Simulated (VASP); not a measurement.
A VASP calculation is set up with these files.

POSCAR:
```
Al
1
    0.0000000000     2.0655000000     2.0655000000
    2.0655000000     0.0000000000     2.0655000000
    2.0655000000     2.0655000000     0.0000000000
Al
2
Direct
  0.0000000000   0.0000000000   0.0000000000
  0.0500000000   0.0500000000   0.0500000000
```

**INCAR**
```
SYSTEM = Al
PREC = Accurate
ENCUT = 400
EDIFF = 1E-6
NELM = 40
ALGO = Normal
LREAL = .FALSE.
LASPH = .TRUE.
ISMEAR = 1
SIGMA = 0.1
GGA = PE
LWAVE = .FALSE.
LCHARG = .FALSE.
ISIF = 2
```

File KPOINTS:
```
Automatic mesh
0
Gamma
11 11 11
0 0 0
```

POTCAR, in this order: Al (PBE.64 set). Program: vasp_std.

Output of the run:

File standard output:
```
 POSCAR found type information on POSCAR Al
 POSCAR found :  1 types and       2 ions
 Reading from existing POTCAR
 Reading from existing POTCAR
 LDA part: xc-table for (Slater+PW92), standard interpolation

 -----------------------------------------------------------------------------
|                                                                             |
|           W    W    AA    RRRRR   N    N  II  N    N   GGGG   !!!           |
|           W    W   A  A   R    R  NN   N  II  NN   N  G    G  !!!           |
|           W    W  A    A  R    R  N N  N  II  N N  N  G       !!!           |
|           W WW W  AAAAAA  RRRRR   N  N N  II  N  N N  G  GGG   !            |
|           WW  WW  A    A  R   R   N   NN  II  N   NN  G    G                |
|           W    W  A    A  R    R  N    N  II  N    N   GGGG   !!!           |
|                                                                             |
|     The distance between some ions is very small. Please check the          |
|     nearest-neighbor list in the OUTCAR file.                               |
|     I HOPE YOU KNOW WHAT YOU ARE DOING!                                     |
|                                                                             |
 -----------------------------------------------------------------------------

 POSCAR, INCAR and KPOINTS ok, starting setup
 WAVECAR not read
 entering main loop
       N       E                     dE             d eps       ncg     rms          rms(c)
DAV:   1     0.188934241172E+03    0.18893E+03   -0.46603E+03  2044   0.799E+02
DAV:   2     0.149597212221E+03   -0.39337E+02   -0.38058E+02  3269   0.175E+02
DAV:   3     0.147773680562E+03   -0.18235E+01   -0.18235E+01  3010   0.379E+01
DAV:   4     0.147746045448E+03   -0.27635E-01   -0.27640E-01  3710   0.365E+00
DAV:   5     0.147745999596E+03   -0.45852E-04   -0.45852E-04  3206   0.130E-01    0.499E+03
DAV:   6     0.199660655772E+03    0.51915E+02   -0.37631E+02  2569   0.954E+01    0.949E+02
DAV:   7     0.199624766787E+03   -0.35889E-01   -0.26692E+00  3171   0.133E+01    0.677E+02
DAV:   8     0.199664469248E+03    0.39702E-01   -0.34087E-01  3122   0.443E+00    0.969E+01
DAV:   9     0.199688107109E+03    0.23638E-01   -0.85934E-02  3339   0.202E+00    0.378E+01
DAV:  10     0.199688141739E+03    0.34630E-04   -0.11947E-03  3213   0.319E-01    0.909E+00
DAV:  11     0.199689436397E+03    0.12947E-02   -0.60211E-03  3241   0.519E-01    0.388E+00
DAV:  12     0.199689330896E+03   -0.10550E-03   -0.10188E-04  3465   0.893E-02    0.121E-01
DAV:  13     0.199689344844E+03    0.13947E-04   -0.19039E-06  2730   0.132E-02    0.186E-01
DAV:  14     0.199689339479E+03   -0.53644E-05   -0.77617E-07  2275   0.645E-03    0.510E-02
DAV:  15     0.199689336708E+03   -0.27716E-05   -0.10343E-07  1834   0.266E-03    0.176E-02
DAV:  16     0.199689335680E+03   -0.10282E-05   -0.16630E-08  1526   0.115E-03    0.703E-03
DAV:  17     0.199689336112E+03    0.43213E-06   -0.45807E-09  1428   0.566E-04
   1 F= 0.19968934E+03 E0= 0.19968932E+03  d E =0.457327E-04
```

**OUTCAR**
```
------------------------ aborting loop because EDIFF is reached ----------------------------------------
  FORCE on cell =-STRESS in cart. coord.  units (eV):
  Direction    XX          YY          ZZ          XY          YZ          ZX
  --------------------------------------------------------------------------------------
  Total       98.3318205     98.3318205     98.3318205    106.2741842    106.2741842    106.2741842
  in kB     8939.2085352   8939.2085352   8939.2085352   9661.2377285   9661.2377285   9661.2377285
  external PRESSURE =    8939.2085352 kB  Pullay stress =       0.0000000 kB
  volume of cell :       17.62
      direct lattice vectors                 reciprocal lattice vectors
     0.000000000  2.065500000  2.065500000    -0.242072137  0.242072137  0.242072137
     2.065500000  0.000000000  2.065500000     0.242072137 -0.242072137  0.242072137
     2.065500000  2.065500000  0.000000000     0.242072137  0.242072137 -0.242072137
 POSITION                                       TOTAL-FORCE (eV/Angst)
 -----------------------------------------------------------------------------------
      0.00000      0.00000      0.00000      -518.176829   -518.176829   -518.176829
      0.20655      0.20655      0.20655       518.176829    518.176829    518.176829
 -----------------------------------------------------------------------------------
    total drift:                               -0.000000     -0.000000     -0.000000
  FREE ENERGIE OF THE ION-ELECTRON SYSTEM (eV)
  ---------------------------------------------------
  free  energy   TOTEN  =       199.6893361117 eV

  energy  without entropy=      199.6892903790  energy(sigma->0) =      199.68932087
```
(Selected blocks of OUTCAR.)

Task: Read the log: what went wrong, and how is it fixed?

Result: The cause: one atom is typed twice, on or next to the same site. The run ends without an error. To mend it, correct POSCAR.
File POSCAR:
```
Al
1
    0.0000000000     2.0655000000     2.0655000000
    2.0655000000     0.0000000000     2.0655000000
    2.0655000000     2.0655000000     0.0000000000
Al
1
Direct
  0.0000000000   0.0000000000   0.0000000000
```
The mended run (PBE GGA, plane waves, VASP's PBE PAW potentials (set 64)) converges, and its OSZICAR ends with
```
   1 F= -.37365739E+01 E0= -.37361168E+01  d E =-.137133E-02
```

The compound is Al in the fcc structure. The cell was not relaxed at this level.
